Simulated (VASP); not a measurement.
OSZICAR of a VASP run on Si (diamond):

File OSZICAR:
```
       N       E                     dE             d eps       ncg     rms          rms(c)
DAV:   1     0.340885140336E+01    0.34089E+01   -0.29697E+03   472   0.633E+02
DAV:   2    -0.119736652401E+02   -0.15383E+02   -0.14833E+02   688   0.765E+01
DAV:   3    -0.121957087832E+02   -0.22204E+00   -0.22204E+00   624   0.112E+01
DAV:   4    -0.121965991275E+02   -0.89034E-03   -0.89034E-03   736   0.714E-01
DAV:   5    -0.121966002546E+02   -0.11272E-05   -0.11271E-05   624   0.183E-02    0.524E+00
DAV:   6    -0.119983269060E+02    0.19827E+00   -0.13851E-01   600   0.187E+00    0.315E+00
DAV:   7    -0.119101195022E+02    0.88207E-01   -0.23738E-01   560   0.250E+00    0.278E-01
DAV:   8    -0.119100939828E+02    0.25519E-04   -0.67456E-03   536   0.613E-01    0.711E-02
DAV:   9    -0.119100729901E+02    0.20993E-04   -0.21204E-04   680   0.981E-02    0.604E-02
DAV:  10    -0.119100773071E+02   -0.43169E-05   -0.10871E-05   552   0.242E-02    0.369E-02
DAV:  11    -0.119100772259E+02    0.81131E-07   -0.74149E-07   728   0.597E-03    0.346E-03
DAV:  12    -0.119100772280E+02   -0.20481E-08   -0.70754E-09   512   0.700E-04
   1 F= -.11910077E+02 E0= -.11910077E+02  d E =-.119101E+02
```

### Question
Which electronic solver shows in the log?

### Answer
It is blocked Davidson (ALGO = Normal, or the opening steps of other solvers). The INCAR had ALGO = Normal.

### Question
Can the final energy be trusted as converged?

### Answer
The run converged. It stopped with EDIFF = 1E-8, NELM = 100, NSW = 30 and EDIFFG = -0.001 after 1 ionic step (LDA (Ceperley-Alder, Perdew-Zunger), plane waves, VASP's LDA PAW potentials (set 64)).

The compound is Si in the diamond structure. This cell is one point of a volume scan, at 0.98 of the reference volume.
